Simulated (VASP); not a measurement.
All values below come from PBE GGA, VASP's PBE PAW potentials (set 64) (plane waves; VASP).

The input files of a VASP run:

File KPOINTS:
```
Automatic mesh
0
Gamma
13 13 13
0 0 0
```

File POSCAR:
```
HfN
1
    0.0000000000     2.2751530000     2.2109660000
    2.2292200000     0.0000000000     2.2109660000
    2.2292200000     2.2751530000     0.0000000000
Hf N
1 1
Direct
  0.0000000000   0.0000000000   0.0000000000
  0.4955090000   0.5044910000   0.5044910000
```

### INCAR
```
# general
SYSTEM  = HfN
PREC    = Accurate
ENCUT   = 520
LREAL   = .False.   # projection in real space or not
LASPH   = .True.
NELECT  = 15.02

# electronic loop
EDIFF   = 1E-6   # SCF stop (eV)
NELM    = 100   # most electronic steps
ALGO    = Normal   # blocked Davidson
LMAXMIX = 6

# smearing
ISMEAR  = 0   # Gaussian
SIGMA   = 0.05

# functional
GGA     = PE   # PBE

# ions
ISIF    = 2

# output
LWAVE   = .False.
LCHARG  = .False.
```

POTCAR, in this order: Hf_pv N (PBE.64 set). Program: vasp_std.

The run wrote:

**OSZICAR**
```
       N       E                     dE             d eps       ncg     rms          rms(c)
DAV:   1     0.398935302665E+02    0.39894E+02   -0.82941E+03  7586   0.129E+03
DAV:   2    -0.223060561005E+02   -0.62200E+02   -0.58815E+02 10038   0.259E+02
DAV:   3    -0.245193479788E+02   -0.22133E+01   -0.21890E+01  9681   0.421E+01
DAV:   4    -0.245376775213E+02   -0.18330E-01   -0.18259E-01  8853   0.383E+00
DAV:   5    -0.245380041578E+02   -0.32664E-03   -0.32601E-03  9845   0.360E-01    0.523E+01
DAV:   6    -0.215998168182E+02    0.29382E+01   -0.15168E+01  8788   0.285E+01    0.431E+01
DAV:   7    -0.215526664332E+02    0.47150E-01   -0.67683E-01  8791   0.755E+00    0.270E+01
DAV:   8    -0.215422720446E+02    0.10394E-01   -0.11474E-01  9007   0.315E+00    0.604E+00
DAV:   9    -0.215327438501E+02    0.95282E-02   -0.56468E-02  9013   0.165E+00    0.160E+00
DAV:  10    -0.215322997800E+02    0.44407E-03   -0.21190E-03  8894   0.429E-01    0.368E-01
DAV:  11    -0.215323033626E+02   -0.35826E-05   -0.24048E-04  9302   0.140E-01    0.706E-02
DAV:  12    -0.215322991923E+02    0.41703E-05   -0.12404E-05  8893   0.347E-02    0.349E-02
DAV:  13    -0.215322987869E+02    0.40532E-06   -0.83941E-07  5030   0.974E-03
   1 F= -.21532299E+02 E0= -.21531915E+02  d E =-.768296E-03
```

**OUTCAR**
```
------------------------ aborting loop because EDIFF is reached ----------------------------------------
  FORCE on cell =-STRESS in cart. coord.  units (eV):
  Direction    XX          YY          ZZ          XY          YZ          ZX
  --------------------------------------------------------------------------------------
  Total        2.1214416      0.5626129      2.8317333      0.0000000      0.0000000      0.0000000
  in kB      151.5535340     40.1924679    202.2960183      0.0000000      0.0000000      0.0000000
  external PRESSURE =     131.3473400 kB  Pullay stress =       0.0000000 kB
  volume of cell :       22.43
      direct lattice vectors                 reciprocal lattice vectors
     0.000000000  2.275153000  2.210966000    -0.224293699  0.219765440  0.226145495
     2.229220000  0.000000000  2.210966000     0.224293699 -0.219765440  0.226145495
     2.229220000  2.275153000  0.000000000     0.224293699  0.219765440 -0.226145495
 POSITION                                       TOTAL-FORCE (eV/Angst)
 -----------------------------------------------------------------------------------
      0.00000      0.00000      0.00000         0.278517      0.000000      0.000000
      2.24924      2.27515      2.21097        -0.278517      0.000000      0.000000
 -----------------------------------------------------------------------------------
    total drift:                               -0.000144      0.000000      0.000000
  FREE ENERGIE OF THE ION-ELECTRON SYSTEM (eV)
  ---------------------------------------------------
  free  energy   TOTEN  =       -21.5322987869 eV

  energy  without entropy=      -21.5315304914  energy(sigma->0) =      -21.53191464
```
(Selected blocks of OUTCAR.)

**OUTCAR**
```
 val. band max:        8.6967529187   @ k =  -0.1538   0.0769   0.2308

 cond. band min:       8.7214393101   @ k =  -0.1538   0.0769  -0.0000


 Fermi energy:         8.7145493221

 k-point     1 :       0.0000    0.0000    0.0000
  band No.  band energies     occupation
      1     -22.4191      2.00000
      2     -22.3960      2.00000
      3     -22.3896      2.00000
      4      -9.0498      2.00000
      5       5.4778      2.00000
      6       5.5815      2.00000
      7       5.6266      2.00000
      8       8.0899      2.00000
      9       8.3186      2.00000
     10       8.4191      2.00000
     11      10.1068      0.00000

 k-point     2 :       0.0769    0.0000    0.0000
  band No.  band energies     occupation
      1     -22.4714      2.00000
      2     -22.4153      2.00000
      3     -22.3968      2.00000
      4      -8.9043      2.00000
      5       4.9428      2.00000
      6       5.1755      2.00000
      7       5.2623      2.00000
      8       8.3035      2.00000
      9       8.4998      2.00000
     10       8.5931      1.99940
     11      10.5686      0.00000

 k-point     3 :       0.1538   -0.0000    0.0000
  band No.  band energies     occupation
      1     -22.6523      2.00000
      2     -22.4355      2.00000
      3     -22.4088      2.00000
      4      -8.4966      2.00000
      5       3.7296      2.00000
      6       4.4164      2.00000
      7       4.5010      2.00000
      8       8.6771      1.71056
      9       8.9650      0.00000
     10       9.0734      0.00000
     11      11.6747      0.00000

 k-point     4 :       0.2308   -0.0000    0.0000
  band No.  band energies     occupation
      1     -22.8981      2.00000
      2     -22.4614      2.00000
      3     -22.4255      2.00000
      4      -7.9025      2.00000
      5       2.4027      2.00000
      6       3.6408      2.00000
      7       3.7077      2.00000
      8       9.0891      0.00000
      9       9.7597      0.00000
...
```

The cell is charged, with a uniform compensating background. Unless said otherwise, spin-orbit coupling is left out, though it shifts the bands of the heavy elements here.

The compound is HfN in the rock salt structure. The cell was not relaxed at this level: it is strained from cubic to orthorhombic, and atoms are displaced from their ideal sites. The run is one of a series of settings (ISMEAR = 0, NELECT = 15.02, SIGMA = 0.05 against the base run), some of them coarse on purpose. The electron count is fractional and the run is not spin-polarised, so some bands must be partly filled, which forces a metal.
